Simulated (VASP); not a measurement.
## HgTe (distorted zincblende): a PBEsol single-point calculation in VASP

INCAR

```
NBANDS = 16
PREC = Accurate
ENCUT = 520
IBRION = -1
ISIF = 2
LCHARG = .FALSE.
LREAL = .FALSE.
EDIFF = 1E-7
LWAVE = .FALSE.
NSW = 0
ISMEAR = -1
NELM = 120
SIGMA = 0.02
GGA = PS
LASPH = .TRUE.
```

KPOINTS

```
KPOINTS created by Atomic Simulation Environment
0
Gamma
6 6 6
0 0 0
```

POSCAR

```
Hg Te
 1.0000000000000000
     0.0756000000000000    3.1555000000000000    3.2648000000000001
     3.3512000000000000   -0.0411000000000000    3.3815000000000000
     3.3668999999999998    3.2879999999999998   -0.0569000000000000
 Hg  Te
   1   1
Cartesian
  3.4489131099999999  3.1360323299999999  6.5987046100000004
  1.7154607799999999  1.6102918599999998  1.6077309199999998
```

VASP ran with the recommended PBE PAW datasets (18 valence electrons in the cell).

Command

```
mpirun -np 1 vasp_std
```

OSZICAR

```
N       E                     dE             d eps       ncg     rms          rms(c)
DAV:   1     0.102949318192E+03    0.10295E+03   -0.78852E+03  3592   0.963E+02
DAV:   2    -0.836445080041E+00   -0.10379E+03   -0.97231E+02  4176   0.225E+02
DAV:   3    -0.451579276746E+01   -0.36793E+01   -0.36702E+01  4488   0.436E+01
DAV:   4    -0.455060567803E+01   -0.34813E-01   -0.34811E-01  5360   0.383E+00
DAV:   5    -0.455071069309E+01   -0.10502E-03   -0.10501E-03  4616   0.190E-01    0.671E+00
DAV:   6    -0.433204803576E+01    0.21866E+00   -0.43255E-01  4312   0.867E+00    0.546E+00
DAV:   7    -0.432260552716E+01    0.94425E-02   -0.92296E-02  4176   0.203E+00    0.213E+00
DAV:   8    -0.432079449355E+01    0.18110E-02   -0.89769E-03  4144   0.107E+00    0.512E-01
DAV:   9    -0.432056210541E+01    0.23239E-03   -0.70854E-04  4584   0.295E-01    0.923E-02
DAV:  10    -0.432057303881E+01   -0.10933E-04   -0.81169E-05  4456   0.819E-02    0.460E-02
DAV:  11    -0.432057983619E+01   -0.67974E-05   -0.15192E-05  4472   0.267E-02    0.165E-02
DAV:  12    -0.432057942104E+01    0.41516E-06   -0.21938E-06  4168   0.974E-03    0.115E-02
DAV:  13    -0.432057941644E+01    0.45948E-08   -0.17186E-07  4704   0.281E-03
   1 F= -.43205794E+01 E0= -.43205503E+01  d E =-.581765E-04
```

From OUTCAR

```
k-points           NKPTS =    112   k-points in BZ     NKDIM =    112   number of bands    NBANDS=     16

   NELECT =      18.0000    total number of electrons

   dimension x,y,z NGX =    36 NGY =   36 NGZ =   36
   dimension x,y,z NGXF=    72 NGYF=   72 NGZF=   72

  energy-cutoff  :      520.00
  volume of cell :       72.11
      direct lattice vectors                 reciprocal lattice vectors
     0.075600000  3.155500000  3.264800000    -0.154147379  0.160523789  0.154717203
     3.351200000 -0.041100000  3.381500000     0.151348674 -0.152490582  0.143880811
     3.366900000  3.288000000 -0.056900000     0.149827398  0.148175128 -0.146683891

 k-points in reciprocal lattice and weights: KPOINTS created by Atomic Simulation Env
   0.00000000  0.00000000  0.00000000       0.005
   0.16666667  0.00000000  0.00000000       0.009
   0.33333333 -0.00000000 -0.00000000       0.009
   0.50000000  0.00000000 -0.00000000       0.005
   0.00000000  0.16666667  0.00000000       0.009
   0.16666667  0.16666667  0.00000000       0.009
   0.33333333  0.16666667 -0.00000000       0.009
   0.50000000  0.16666667  0.00000000       0.009
   ...

 E-fermi :   2.3471

 k-point     1 :       0.0000    0.0000    0.0000
  band No.  band energies     occupation
      1      -9.2967      2.00000
      2      -4.7600      2.00000
      3      -4.7033      2.00000
      4      -4.6606      2.00000
      5      -4.2554      2.00000
      6      -4.2380      2.00000
      7       1.2668      2.00000
      8       2.2144      1.99737
      9       2.2803      1.93157
     10       2.4131      0.07127
     11       6.3084      0.00000
     12       6.5226      0.00000
     13       6.9689      0.00000
     14       8.6525      0.00000
     15      11.5535      0.00000
     16      11.8837      0.00000

 k-point     2 :       0.1667    0.0000    0.0000
  band No.  band energies     occupation
      1      -9.1649      2.00000
      2      -4.7123      2.00000
      3      -4.6602      2.00000
      4      -4.6203      2.00000
      5      -4.2610      2.00000
      6      -4.2465      2.00000
      7      -0.0116      2.00000
      8       1.9107      2.00000
      9       1.9923      2.00000
     10       2.9708      0.00000
     11       6.5786      0.00000
     12       6.7648      0.00000
     13       6.9279      0.00000
     14      10.0172      0.00000
     15      10.5615      0.00000
     16      10.7721      0.00000

 k-point     3 :       0.3333   -0.0000   -0.0000
  band No.  band energies     occupation
      1      -8.8831      2.00000
      2      -4.5897      2.00000
      3      -4.5566      2.00000
      4      -4.4359      2.00000
      5      -4.2533      2.00000
      6      -4.2462      2.00000
      7      -1.7949      2.00000
      8       1.3960      2.00000
      9       1.5337      2.00000
     10       2.8653      0.00000
     11       7.1057      0.00000
     12       7.2562      0.00000
     13       8.0829      0.00000
     14       9.6685      0.00000
     15      10.8898      0.00000
     16      11.0951      0.00000

 k-point     4 :       0.5000    0.0000   -0.0000
  band No.  band energies     occupation
      1      -8.7328      2.00000
      2      -4.5627      2.00000
      3      -4.5316      2.00000
      4      -4.2375      2.00000
      5      -4.2350      2.00000
      6      -3.9896      2.00000
      7      -2.8739      2.00000
      8       1.1698      2.00000
      9       1.3357      2.00000
     10       2.7228      0.00000
     11       7.1255      0.00000
     12       7.2545      0.00000
     13       9.0355      0.00000
     14      10.0575      0.00000
     15      12.0478      0.00000
     16      12.4349      0.00000

 k-point     5 :       0.0000    0.1667    0.0000
  band No.  band energies     occupation
      1      -9.1855      2.00000
      2      -4.7296      2.00000
      3      -4.6642      2.00000
      4      -4.6170      2.00000
      5      -4.2547      2.00000
      6      -4.2405      2.00000
      7      -0.1071      2.00000
      8       2.0009      2.00000
      9       2.1228      1.99997
     10       3.0176      0.00000
     11       6.4867      0.00000
     12       6.7507      0.00000
     13       7.2478      0.00000
     14       9.8207      0.00000
     15      10.7331      0.00000
     16      11.0427      0.00000

 k-point     6 :       0.1667    0.1667    0.0000
  band No.  band energies     occupation
      1      -9.1428      2.00000
      2      -4.7170      2.00000
      3      -4.6484      2.00000
      4      -4.6015      2.00000
      5      -4.2728      2.00000
      6      -4.2295      2.00000
      7      -0.1997      2.00000
      8       1.5995      2.00000
      9       1.7460      2.00000
     10       3.6530      0.00000
     11       5.6706      0.00000
     12       7.3650      0.00000
     13       7.6615      0.00000
     14       9.3917      0.00000
     15      10.5295      0.00000
     16      11.9621      0.00000

 k-point     7 :       0.3333    0.1667   -0.0000
  band No.  band energies     occupation
      1      -8.9091      2.00000
      2      -4.5962      2.00000
      3      -4.5528      2.00000
      4      -4.5167      2.00000
      5      -4.2688      2.00000
      6      -4.2262      2.00000
      7      -1.4540      2.00000
      8       1.0576      2.00000
      9       1.1230      2.00000
     10       3.9047      0.00000
     11       5.9773      0.00000
     12       7.6566      0.00000
     13       8.0801      0.00000
     14       9.9000      0.00000
     15      11.3625      0.00000
     16      11.8203      0.00000

 k-point     8 :       0.5000    0.1667    0.0000
  band No.  band energies     occupation
      1      -8.7087      2.00000
      2      -4.5529      2.00000
      3      -4.4950      2.00000
      4      -4.2932      2.00000
      5      -4.2313      2.00000
      6      -4.0178      2.00000
      7      -2.6875      2.00000
      8       0.3732      2.00000
      9       1.0055      2.00000
     10       3.8018      0.00000
     11       6.6282      0.00000
     12       7.8934      0.00000
     13       8.6704      0.00000
     14      10.5969      0.00000
     15      11.6664      0.00000
     16      12.3606      0.00000

 k-point     9 :      -0.3333    0.1667   -0.0000
  band No.  band energies     occupation
      1      -8.7577      2.00000
      2      -4.5636      2.00000
      3      -4.5176      2.00000
      4      -4.2997      2.00000
      5      -4.2589      2.00000
      6      -4.1369      2.00000
      7      -2.3368      2.00000
      8       0.2365      2.00000
      9       1.3557      2.00000
     10       3.7922      0.00000
     11       6.9207      0.00000
     12       7.5380      0.00000
     13       8.3144      0.00000
     14      10.6860      0.00000
     15      10.8597      0.00000
     16      12.3727      0.00000

 k-point    10 :      -0.1667    0.1667   -0.0000
  band No.  band energies     occupation
      1      -9.0008      2.00000
      2      -4.6545      2.00000
      3      -4.6028      2.00000
      4      -4.5351      2.00000
      5      -4.2659      2.00000
      6      -4.2324      2.00000
      7      -1.0516      2.00000
      8       0.9447      2.00000
      9       1.8961      2.00000
     10       3.6442      0.00000
     11       6.4806      0.00000
     12       7.0529      0.00000
     13       7.6345      0.00000
     14      10.0058      0.00000
     15      10.9768      0.00000
     16      11.4444      0.00000

 k-point    11 :       0.0000    0.3333    0.0000
  band No.  band energies     occupation
      1      -8.9479      2.00000
      2      -4.6700      2.00000
      3      -4.6099      2.00000
      4      -4.3760      2.00000
      5      -4.2409      2.00000
      6      -4.2333      2.00000
      7      -1.8492      2.00000
      8       1.6097      2.00000
      9       1.7203      2.00000
     10       3.1083      0.00000
     11       7.1474      0.00000
     12       7.4690      0.00000
     13       7.9354      0.00000
     14       9.8549      0.00000
     15      10.8815      0.00000
     16      11.3822      0.00000

 k-point    12 :       0.1667    0.3333    0.0000
  band No.  band energies     occupation
      1      -8.9536      2.00000
      2      -4.6693      2.00000
      3      -4.5639      2.00000
      4      -4.4880      2.00000
      5      -4.2523      2.00000
      6      -4.2181      2.00000
      7      -1.4287      2.00000
      8       1.0112      2.00000
      9       1.2258      2.00000
     10       4.1753      0.00000
     11       6.1813      0.00000
     12       7.8402      0.00000
     13       8.0545      0.00000
     14       9.8471      0.00000
     15      11.7418      0.00000
     16      11.9116      0.00000

 ...

  Total       -0.6359310     -0.4447419     -0.6866645     -0.4324775      0.7495714     -0.2623491
  in kB      -14.1288520     -9.8810919    -15.2560284     -9.6086073     16.6536672     -5.8287638
  external PRESSURE =     -13.0886574 kB  Pullay stress =       0.0000000 kB

 POSITION                                       TOTAL-FORCE (eV/Angst)
 -----------------------------------------------------------------------------------
      3.44891      3.13603      6.59870        -0.216772      0.080956      0.148766
      1.71546      1.61029      1.60773         0.216772     -0.080956     -0.148766
 -----------------------------------------------------------------------------------
    total drift:                               -0.000343     -0.000220     -0.000651

  FREE ENERGIE OF THE ION-ELECTRON SYSTEM (eV)
  ---------------------------------------------------
  free  energy   TOTEN  =        -4.3205794164 eV

  energy  without entropy=       -4.3205212400  energy(sigma->0) =       -4.32055033
```

| Property | Result |
| --- | --- |
| gap between bands v and c on the k mesh | 0.13 eV |
| least direct gap on the k mesh | 0.13 eV |
| pressure | -1.3 GPa |
| largest force | 0.28 eV/Å |

Band v is the last that the valence electrons fill when counted band by band, and c is the next.

The run took about 2.6 min on one core of a shared host (Intel Xeon Platinum 8488C) and held 0.29 GiB at most.
